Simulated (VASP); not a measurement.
# TiH₂O₂F₂: screened Coulomb integrals of an active space by constrained RPA

TiH₂O₂F₂, molecule in box, 7 atoms in the cell. PBE, constrained RPA for the effective Coulomb interaction; PAW potentials O_GW, Ti_sv_GW, F_GW, H_GW (PBE set).

Room added around the molecule (Å): 8; Target states: HOMO-2 to LUMO+1; Empty bands asked for: 408; Cutoff of the response function (eV): 80.

## Input

INCAR.step1:
```
SYSTEM = TiH2O2F2
ENCUT = 490 ; PREC = Accurate
ISMEAR = -1 ; SIGMA = 0.02
LASPH = .TRUE. ; EDIFF = 1E-7
GGA = PE ; ALGO = Normal
NELM = 150 ; LWAVE = .TRUE.
LCHARG = .FALSE.
```

INCAR.step2, as INCAR.step1 but for:
```
- NELM = 150
+ NELM = 40
+ NELMIN = 12
+ NBANDS = 428
+ LOPTICS = .TRUE.
```

INCAR.step3:
```
SYSTEM = TiH2O2F2
ENCUT    = 490            ! plane-wave cutoff, eV
PREC     = Accurate       ! precision mode
ISMEAR   = -1             ! smearing method
SIGMA    = 0.02           ! smearing width, eV
LASPH    = .True.         ! aspherical terms in the spheres
GGA      = PE             ! functional
ALGO     = CRPA           ! electronic algorithm
NBANDS   = 428            ! bands
ENCUTGW  = 80             ! cutoff of the response function
PRECFOCK = Fast         
LOCALIZED_BASIS= BLOCH        
LWAVE    = .False.        ! write WAVECAR
LCHARG   = .False.        ! write CHGCAR
NCRPA_BANDS= 18 19 20 21 22
NTARGET_STATES= 18 19 20 21 22
```

KPOINTS:
```
k-points
0
Gamma
  1 1 1
```

POSCAR:
```
TiH2O2F2
1.0
   12.3800000000      0.0000000000      0.0000000000
    0.0000000000     10.5900000000      0.0000000000
    0.0000000000      0.0000000000     10.3500000000
O Ti F H
2 1 2 2
Direct
    0.3946930500      0.5654438200      0.6134637700
    0.6080210000      0.4610434300      0.5916280200
    0.4918093700      0.5066525000      0.5021111200
    0.4394184200      0.3777573100      0.4149613600
    0.5249273100      0.6222426900      0.3865362300
    0.3230452400      0.5989943300      0.6062753600
    0.6769547600      0.4256704500      0.5700724600
```

Commands (each step's output is kept before the next begins):
```
cat potpaw_PBE.64/O_GW/POTCAR potpaw_PBE.64/Ti_sv_GW/POTCAR potpaw_PBE.64/F_GW/POTCAR potpaw_PBE.64/H_GW/POTCAR > POTCAR
cp INCAR.step1 INCAR
mpirun -np 4 vasp_std > vasp.out
cp INCAR.step2 INCAR
mpirun -np 4 vasp_std > vasp.out
cp INCAR.step3 INCAR
mpirun -np 4 vasp_std > vasp.out
```

## Result

- Screened Coulomb integral, mean over all pairs of target states (eV): 7.53
- Bare Coulomb integral, mean over all pairs (eV): 10.38
- Screened exchange between different states, mean (eV): 0.50
- Bare exchange between different states, mean (eV): 0.94

Target levels:

| Band | Energy (eV) | Occupation |
|---|---|---|
| 18 | -7.96 | 1.00 |
| 19 | -7.94 | 1.00 |
| 20 | -7.82 | 1.00 |
| 21 | -2.67 | 0.00 |
| 22 | -2.34 | 0.00 |

Screened density-density integrals (eV):

| Band | 18 | 19 | 20 | 21 | 22 |
|---|---|---|---|---|---|
| 18 | 8.04 | 7.84 | 7.52 | 6.71 | 6.93 |
| 19 | 7.84 | 7.85 | 7.41 | 6.79 | 7.07 |
| 20 | 7.52 | 7.41 | 8.63 | 6.77 | 6.89 |
| 21 | 6.71 | 6.79 | 6.77 | 9.49 | 8.39 |
| 22 | 6.93 | 7.07 | 6.89 | 8.39 | 9.56 |

Screened exchange integrals (eV):

| Band | 18 | 19 | 20 | 21 | 22 |
|---|---|---|---|---|---|
| 18 | 8.04 | 2.36 | 0.40 | 0.07 | 0.36 |
| 19 | 2.36 | 7.85 | 0.37 | 0.07 | 0.47 |
| 20 | 0.40 | 0.37 | 8.63 | 0.21 | 0.11 |
| 21 | 0.07 | 0.07 | 0.21 | 9.49 | 0.58 |
| 22 | 0.36 | 0.47 | 0.11 | 0.58 | 9.56 |

Bare density-density integrals (eV):

| Band | 18 | 19 | 20 | 21 | 22 |
|---|---|---|---|---|---|
| 18 | 11.06 | 10.59 | 10.82 | 7.99 | 8.40 |
| 19 | 10.59 | 10.55 | 10.48 | 8.17 | 8.62 |
| 20 | 10.82 | 10.48 | 12.49 | 8.09 | 8.44 |
| 21 | 7.99 | 8.17 | 8.09 | 16.15 | 14.91 |
| 22 | 8.40 | 8.62 | 8.44 | 14.91 | 16.18 |

VASP 6.6.1 took 215 s on 4 cores (Intel Xeon 6975P-C (Granite Rapids)), a shared host.
